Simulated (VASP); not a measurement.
# NbGePd (P-6m2) in VASP: notebook

The runs below take NbGePd through single point, relaxation of cell and atoms, with PBE.

Everything below comes from runs of VASP 6.6.1. Logs are shortened: lines on timing, memory, paths and dates and some standing lists are left out, and cuts for length are marked.

### Step 1. The cell of the first run

It takes space group P-6m2 (No. 187, hexagonal). The conventional cell has a = 4.354 Å, b = 4.354 Å, c = 2.941 Å, α = 90.00°, β = 90.00°, γ = 120.00°. Nb (site symmetry -6m2) is surrounded by 6 Pd at 2.91 Å and 6 Ge at 2.91 Å and 2 Nb at 2.94 Å. Around Ge (site symmetry -6m2) lie 3 Pd at 2.51 Å. Around Pd (site symmetry -6m2) lie 3 Ge at 2.51 Å.

The cell was built by a generator and needn't be a form met in nature.

### Step 2. Single point, PBE (cell and atoms relaxed tightly for phonons)

INCAR reads:

```
SYSTEM = NbGePd
  PREC = Accurate
  ENCUT = 520
  EDIFF = 1E-7
  ISMEAR = 1
  SIGMA = 0.2
  LREAL = .FALSE.
  LASPH = .TRUE.
  NELM = 100
  ALGO = Normal
  ISIF = 2
  LWAVE = .FALSE.
  LCHARG = .FALSE.
  GGA = PE
  NBANDS = 26
```

KPOINTS reads:

```
regular mesh
0
G
  9 9 10
  0 0 0
```

POSCAR reads:

```
NbGePd
1.0
    4.3540927197     -0.0000031965      0.0000000000
   -2.1770435916      3.7707565039      0.0000000000
    0.0000000000      0.0000000000      2.9405402541
Nb Ge Pd
1 1 1
Direct
    0.0000000000      0.0000000000      0.0000000000
    0.3333333333      0.6666666667      0.5000000000
    0.6666666667      0.3333333333      0.5000000000
```

Potentials or basis: VASP PAW PBE potentials, release 64 (Nb_sv, Ge_d, Pd).

The run is started by

```console
> cat potpaw_PBE.64/Nb_sv/POTCAR potpaw_PBE.64/Ge_d/POTCAR potpaw_PBE.64/Pd/POTCAR > POTCAR
> mpirun -np 1 vasp_std > vasp.out
```

OUTCAR:

```text
SYSTEM = NbGePd
   PREC = Accurate
   ENCUT = 520
   EDIFF = 1E-7
   ISMEAR = 1
   LREAL = .FALSE.
   LASPH = .TRUE.
   NELM = 100
   ISIF = 2
   GGA = PE

 ion  position               nearest neighbor table
   1  0.000  0.000  0.000-   2 2.91   3 2.91   2 2.91   3 2.91   2 2.91   2 2.91   3 2.91   3 2.91
                             3 2.91   3 2.91   2 2.91   2 2.91
   2  0.333  0.667  0.500-   3 2.51   3 2.51   3 2.51   1 2.91   1 2.91   1 2.91   1 2.91   1 2.91
                             1 2.91
   3  0.667  0.333  0.500-   2 2.51   2 2.51   2 2.51   1 2.91   1 2.91   1 2.91   1 2.91   1 2.91
                             1 2.91

  LATTYP: Found a hexagonal cell.
 ALAT       =     4.3540927197
 C/A-ratio  =     0.6753508580

  Lattice vectors:

 A1 = (   4.3540927197,  -0.0000031965,   0.0000000000)
 A2 = (  -2.1770435916,   3.7707565039,   0.0000000000)
 A3 = (   0.0000000000,   0.0000000000,   2.9405402541)

Analysis of symmetry for initial positions (statically):
=====================================================================
 Subroutine PRICEL returns:
 Original cell was already a primitive cell.

 Routine SETGRP: Setting up the symmetry group for a
 hexagonal supercell.

 Subroutine GETGRP returns: Found 12 space group operations
 (whereof 12 operations were pure point group operations)
 out of a pool of 24 trial point group operations.

The static configuration has the point symmetry D_3h.

Analysis of symmetry for dynamics (positions and initial velocities):
=====================================================================
 Subroutine PRICEL returns:
 Original cell was already a primitive cell.

 Routine SETGRP: Setting up the symmetry group for a
 hexagonal supercell.

 Subroutine GETGRP returns: Found 12 space group operations
 (whereof 12 operations were pure point group operations)
 out of a pool of 24 trial point group operations.

The dynamic configuration has the point symmetry D_3h.

 Subroutine INISYM returns: Found 12 space group operations
 (whereof 12 operations are pure point group operations),
 and found     1 'primitive' translations

----------------------------------------------------------------------------------------

                                     Primitive cell

  volume of cell :      48.2784

  direct lattice vectors                    reciprocal lattice vectors
     4.354092720 -0.000003196  0.000000000     0.229669070  0.132599274  0.000000000
    -2.177043592  3.770756504  0.000000000     0.000000195  0.265198886  0.000000000
     0.000000000  0.000000000  2.940540254     0.000000000  0.000000000  0.340073563

  length of vectors
     4.354092720  4.354092720  2.940540254     0.265198886  0.265198886  0.340073563

  position of ions in fractional coordinates (direct lattice)
     0.000000000  0.000000000  0.000000000
     0.333333333  0.666666667  0.500000000
     0.666666667  0.333333333  0.500000000

  ion indices of the primitive-cell ions
   primitive index   ion index
                 1           1
                 2           2
                 3           3

----------------------------------------------------------------------------------------

 KPOINTS: regular mesh

Automatic generation of k-mesh.
 Grid dimensions read from file:
 generate k-points for:    9    9   10

 Generating k-lattice:

  Cartesian coordinates                     Fractional coordinates (reciprocal lattice)
     0.025518786  0.014733253  0.000000000     0.111111111  0.000000000  0.000000000
     0.000000022  0.029466543  0.000000000     0.000000000  0.111111111  0.000000000
     0.000000000  0.000000000  0.034007356     0.000000000  0.000000000  0.100000000

  Length of vectors
     0.029466543  0.029466543  0.034007356

  Shift w.r.t. Gamma in fractional coordinates (k-lattice)
     0.000000000  0.000000000  0.000000000

 Subroutine IBZKPT returns following result:
 ===========================================

 Found     72 irreducible k-points:

 Following reciprocal coordinates:
            Coordinates               Weight
  0.000000  0.000000  0.000000      1.000000
  0.111111 -0.000000  0.000000      6.000000
  0.222222 -0.000000  0.000000      6.000000
  0.333333 -0.000000  0.000000      6.000000
  0.444444 -0.000000  0.000000      6.000000
  0.111111  0.111111  0.000000      6.000000
[... 16 lines left out ...]
  0.333333  0.222222  0.100000     24.000000
  0.333333  0.333333  0.100000      4.000000
 [... further k-points ...]
   k-points           NKPTS =     72   k-points in BZ     NKDIM =     72   number of bands    NBANDS=     26
   number of dos      NEDOS =    301   number of ions     NIONS =      3
   total plane-waves  NPLWV =  24576
   dimension x,y,z NGX =    32 NGY =   32 NGZ =   24
   dimension x,y,z NGXF=    64 NGYF=   64 NGZF=   48
   ions per type =               1   1   1
   NGX,Y,Z   is equivalent  to a cutoff of  12.22, 12.22, 13.57 a.u.
   NGXF,Y,Z  is equivalent  to a cutoff of  24.44, 24.44, 27.14 a.u.
 SYSTEM =  NbGePd
   PREC   = accura    normal or accurate (medium, high low for compatibility)
   ISTART =      0    job   : 0-new  1-cont  2-samecut
   ICHARG =      2    charge: 1-file 2-atom 10-const
   ISPIN  =      1    spin polarized calculation?
   LNONCOLLINEAR =      F non collinear calculations
   LSORBIT =      F    spin-orbit coupling
   LASPH  =      T    aspherical Exc in radial PAW
   ENCUT  =  520.0 eV  38.22 Ry    6.18 a.u.   8.10  8.10  5.47*2*pi/ulx,y,z
   NELM   =    100;   NELMIN=  2; NELMDL= -5     # of ELM steps
   EDIFF  = 0.1E-06   stopping-criterion for ELM
   LREAL  =      F    real-space projection
   EDIFFG = 0.1E-05   stopping-criterion for IOM
   NSW    =      0    number of steps for IOM
   IBRION =     -1    ionic relax: 0-MD 1-quasi-New 2-CG
   NFREE  =      0    steps in history (QN), initial steepest desc. (CG)
   ISIF   =      2    stress and relaxation
   ISYM   =      2    0-nonsym 1-usesym 2-fastsym
   POTIM  = 0.5000    time-step for ionic-motion
   TEBEG  =    0.0;   TEEND  =   0.0 temperature during run
   PSTRESS=    0.0 pullay stress
   NELECT =      37.0000    total number of electrons
   NUPDOWN=      -1.0000    fix difference up-down
   EMIN   =  10.00;   EMAX   =-10.00  energy-range for DOS
   EFERMI =   0.00;   METHOD = LEGACY
   ISMEAR =     1;   SIGMA  =   0.20  broadening in eV -4-tet -1-fermi 0-gaus
   EFERMI_NEDOS =   21; number of points for ismear=-14 and -15
   IALGO  =     38    algorithm
   IMIX   =      4    mixing-type and parameters
     AMIX     =   0.40;   BMIX     =  1.00
     AMIX_MAG =   1.60;   BMIX_MAG =  1.00
  volume/ion in A,a.u.               =      16.09       108.60
  Fermi-wavevector in a.u.,A,eV,Ry     =   1.498158  2.831109 30.537981  2.244478
  Thomas-Fermi vector in A             =   2.609953
   LORBIT       =      0    0 simple, 1 ext, 2 COOP (PROOUT), +10 PAW based schemes
   GGA     = PE    functional components
   LHFCALC =     F    Hartree Fock is set to
   AEXX    =    0.0000 exact exchange contribution
   IVDW    =     0    specifies the selected vdW correction
   LEPSILON=     F    determine dielectric tensor
   LRPA    =     F    only Hartree local field effects (RPA)
 non-spin polarized calculation
 Methfessel and Paxton  Order N= 1 SIGMA  =   0.20
  energy-cutoff  :      520.00
  volume of cell :       48.28
 maximum number of plane-waves:      1314
   NGX = 17   NGY = 17   NGZ = 11

 number of electron      37.0000015 magnetization

 Free energy of the ion-electron system (eV)
  ---------------------------------------------------
  ext. energy  EPLUGINS =         0.00000000
  ---------------------------------------------------
  free energy    TOTEN  =       -21.12910038 eV

  energy without entropy =      -21.12596978  energy(sigma->0) =      -21.12805685

 E-fermi :  10.7289     XC(G=0): -12.6486

 val. band max:       10.7183434907   @ k =   0.2222   0.2222   0.0000
 cond. band min:      10.7573342253   @ k =   0.3333   0.2222   0.2000
 fundamental gap:      0.0389907346
 Fermi energy:        10.7289013601

 k-point     1 :       0.0000    0.0000    0.0000
  band No.  band energies     occupation
      1     -44.7583      2.00000
      2     -20.8754      2.00000
      3     -20.8754      2.00000
      4     -20.3308      2.00000
      5     -14.0367      2.00000
      6     -13.9443      2.00000
[... 18 lines left out ...]
     25      16.7195      0.00000
     26      16.7195      0.00000

 k-point     2 :       0.1111   -0.0000    0.0000
  band No.  band energies     occupation
      1     -44.7582      2.00000
      2     -20.8782      2.00000
      3     -20.8757      2.00000
      4     -20.3309      2.00000
      5     -14.0364      2.00000
      6     -13.9444      2.00000
[... 18 lines left out ...]
     25      17.4248      0.00000
     26      17.5952      0.00000

 k-point     3 :       0.2222   -0.0000    0.0000
  band No.  band energies     occupation
      1     -44.7579      2.00000
      2     -20.8851      2.00000
      3     -20.8765      2.00000
      4     -20.3311      2.00000
      5     -14.0356      2.00000
      6     -13.9445      2.00000
[... 18 lines left out ...]
     25      18.1241      0.00000
     26      19.0009      0.00000

 k-point     4 :       0.3333   -0.0000    0.0000
  band No.  band energies     occupation
      1     -44.7575      2.00000
      2     -20.8928      2.00000
      3     -20.8775      2.00000
      4     -20.3313      2.00000
      5     -14.0347      2.00000
      6     -13.9446      2.00000
[... 18 lines left out ...]
     25      18.7866      0.00000
     26      20.3627      0.00000

 k-point     5 :       0.4444   -0.0000    0.0000
  band No.  band energies     occupation
      1     -44.7573      2.00000
      2     -20.8978      2.00000
      3     -20.8781      2.00000
      4     -20.3314      2.00000
      5     -14.0341      2.00000
      6     -13.9447      2.00000
[... 18 lines left out ...]
     25      19.7933      0.00000
     26      20.6863      0.00000

 k-point     6 :       0.1111    0.1111    0.0000
  band No.  band energies     occupation
      1     -44.7580      2.00000
      2     -20.8827      2.00000
      3     -20.8766      2.00000
      4     -20.3310      2.00000
      5     -14.0358      2.00000
      6     -13.9444      2.00000
[... 427 lines left out ...]
 k-point    21 :       0.4444    0.1111    0.1000
  band No.  band energies     occupation
      1     -44.7502      2.00000
      2     -20.8886      2.00000
      3     -20.8722      2.00000
      4     -20.4023      2.00000
      5     -14.0239      2.00000
      6     -13.9479      2.00000
[... 18 lines left out ...]
     25      20.1030      0.00000
     26      21.3766      0.00000

 k-point    22 :       0.2222    0.2222    0.1000
  band No.  band energies     occupation
      1     -44.7503      2.00000
      2     -20.8842      2.00000
      3     -20.8734      2.00000
      4     -20.4023      2.00000
      5     -14.0243      2.00000
      6     -13.9478      2.00000
[... 18 lines left out ...]
     25      18.6882      0.00000
     26      20.7901      0.00000

 k-point    23 :       0.3333    0.2222    0.1000
  band No.  band energies     occupation
      1     -44.7501      2.00000
      2     -20.8855      2.00000
      3     -20.8762      2.00000
      4     -20.4023      2.00000
      5     -14.0238      2.00000
      6     -13.9477      2.00000
[... 18 lines left out ...]
     25      19.4080      0.00000
     26      21.0243      0.00000

 k-point    24 :       0.3333    0.3333    0.1000
  band No.  band energies     occupation
      1     -44.7501      2.00000
      2     -20.8816      2.00000
      3     -20.8815      2.00000
      4     -20.4023      2.00000
      5     -14.0237      2.00000
      6     -13.9475      2.00000
[... 18 lines left out ...]
     25      19.3677      0.00000
     26      19.7286      0.00000

 [... further k-points ...]
[... 5 lines left out ...]
  --------------------------------------------------------------------------------------
  -------------------------------------------------------------------------------------
  Total       -0.0093791     -0.0093791     -0.0457014      0.0000000     -0.0000000      0.0000000
  in kB       -0.3112568     -0.3112568     -1.5166564      0.0000000     -0.0000000      0.0000000
  external PRESSURE =      -0.7130567 kB  Pullay stress =       0.0000000 kB

 VOLUME and BASIS-vectors are now :
 -----------------------------------------------------------------------------
  energy-cutoff  :      520.00
  volume of cell :       48.28
      direct lattice vectors                 reciprocal lattice vectors
     4.354092720 -0.000003196  0.000000000     0.229669070  0.132599274  0.000000000
    -2.177043592  3.770756504  0.000000000     0.000000195  0.265198886  0.000000000
     0.000000000  0.000000000  2.940540254     0.000000000  0.000000000  0.340073563

 POSITION                                       TOTAL-FORCE (eV/Angst)
 -----------------------------------------------------------------------------------
      0.00000      0.00000      0.00000         0.000000      0.000000      0.000000
      0.00000      2.51384      1.47027        -0.000000     -0.000000      0.000000
      2.17705      1.25692      1.47027        -0.000000      0.000000      0.000000
 -----------------------------------------------------------------------------------
    total drift:                                0.000001     -0.000001     -0.000000

  FREE ENERGIE OF THE ION-ELECTRON SYSTEM (eV)
  ---------------------------------------------------
  free  energy   TOTEN  =       -21.1291003770 eV

  energy  without entropy=      -21.1259697815  energy(sigma->0) =      -21.12805685
```

It took 82 s on 1 thread of Intel Xeon Platinum 8259CL at 2.50GHz (Skylake/Cascade Lake), shared host; peak memory 0.23 GiB.

Results:

```yaml
Free_energy: -21.1291 eV
Pressure: -0.1 GPa
Band_gap_on_the_k_mesh: none (metal or under the smearing width)
```

Levels at points of the mesh, in eV from the Fermi level:
```
           k point  band 14  band 15  band 16  band 17  band 18  band 19  band 20  band 21  band 22  band 23
(0.00, 0.00, 0.00)    -2.88    -2.88    -2.25    -2.21    -2.21     1.44     1.97     1.97     4.18     4.18
(0.00, 0.00, 0.50)    -4.68    -4.68    -1.17    -0.28    -0.28     0.95     0.95     2.67     2.67     3.30
```

### Step 3. Relaxation of cell and atoms, PBE (cell and atoms relaxed tightly for phonons)

INCAR reads:

```
PREC = Accurate ; ENCUT = 600
EDIFF = 1E-7 ; ISMEAR = 1
SIGMA = 0.2 ; LREAL = False
LASPH = True ; NELM = 80
ALGO = Normal ; ISIF = 3
LWAVE = False ; LCHARG = False
GGA = PE ; IBRION = 2
NSW = 80 ; EDIFFG = -0.001
```

KPOINTS reads:

```
Automatic mesh
0
Gamma
  9 9 10
```

POSCAR reads:

```
NbGePd
1.0
    4.3543668462     -0.0000031967      0.0000000000
   -2.1771806547      3.7709939046      0.0000000000
    0.0000000000      0.0000000000      2.9404152842
Nb Ge Pd
1 1 1
Direct
    0.0000000000      0.0000000000      0.0000000000
    0.3333333333      0.6666666667      0.5000000000
    0.6666666667      0.3333333333      0.5000000000
```

Potentials or basis: VASP PAW PBE potentials, release 64 (Nb_sv, Ge_d, Pd).

The run is started by

```console
> cat potpaw_PBE.64/Nb_sv/POTCAR potpaw_PBE.64/Ge_d/POTCAR potpaw_PBE.64/Pd/POTCAR > POTCAR
> mpirun -np 1 vasp_std > vasp.out
```

Wall time 5.1 min (1 thread of Intel Xeon Platinum 8259CL at 2.50GHz (Skylake/Cascade Lake), shared host); peak memory 0.27 GiB.

It converged, with:

```
Free energy                            : -21.1290 eV
Relaxed volume                         : 16.09 Å³/atom
Relaxed cell                           : a = 4.355 Å, b = 4.355 Å, c = 2.938 Å, α = 90.00°, β = 90.00°, γ = 120.00°
Space group after relaxing (to 0.05 Å) : P-6m2 (No. 187)
Energy gained by relaxing              : 0.0 meV/atom
Ionic steps                            : 5
Pressure after relaxing                : 0.0 GPa
Band gap on the k mesh                 : none (metal or under the smearing width)
```

Final structure:
```
Nb Ge Pd
1.0
     4.35464    0.00000    0.00000
    -2.17732    3.77123    0.00000
     0.00000    0.00000    2.93846
Nb Ge Pd
1 1 1
Direct
  0.00000 0.00000 0.00000
  0.33333 0.66667 0.50000
  0.66667 0.33333 0.50000
```

Levels at points of the mesh, in eV from the Fermi level:
| k point | band 15 | band 16 | band 17 | band 18 | band 19 | band 20 | band 21 | band 22 |
| --- | --- | --- | --- | --- | --- | --- | --- | --- |
| (0.00, 0.00, 0.00) | -2.88 | -2.26 | -2.21 | -2.21 | 1.43 | 1.98 | 1.98 | 4.18 |
| (0.00, 0.00, 0.50) | -4.68 | -1.16 | -0.28 | -0.28 | 0.95 | 0.95 | 2.67 | 2.67 |
